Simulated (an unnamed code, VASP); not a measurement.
# Two plane-wave programs on Si

```xyz
1
Lattice="2.6483 0.0000 0.0000 -1.3242 2.2935 0.0000 0.0000 0.0000 2.4725" Properties=species:S:1:pos:R:3 pbc="T T T"
Si    0.0000    0.0000    1.2362
```

Change from the starting cell: the structure that the rattled cell fell into.

Alike in both runs: task single point; functional PBE; k mesh 6 × 6 × 8; occupations gaussian, width 0.1 eV; no spin polarisation.

```csv
,VASP,unnamed code
version,VASP 6.6.1,unnamed code
potentials or method,"VASP PAW PBE potentials, release 64 (Si), cutoff 500 eV","scalar-relativistic, plane waves, PAW"
valence electrons in the cell,4,4
```

```csv
,VASP,unnamed code,unnamed code less VASP
gap on the k mesh at the Fermi level (eV),none,none,-
pressure (GPa),-0.6,-0.5,+0.05
"traceless stress, the component that is largest in VASP (GPa)",4.99,4.94,-0.048
```

A gap of «none» marks a metal or a gap that the smearing closes.

The k mesh is coarse, so the values compare programs but aren't converged.

Run times:

- unnamed code: 0.42 s of wall time on 1 thread of an Intel Xeon Platinum 8375C (Ice Lake), started by `dft run input.yaml --threads 1 --pin off --max-ram 2560MiB --backend cpu --events-out ev --progress --plain --runs-dir out`.

Each run was timed once on a host shared with other jobs, which can slow it. A time includes anything else that the run computed. The unnamed code was a development build.
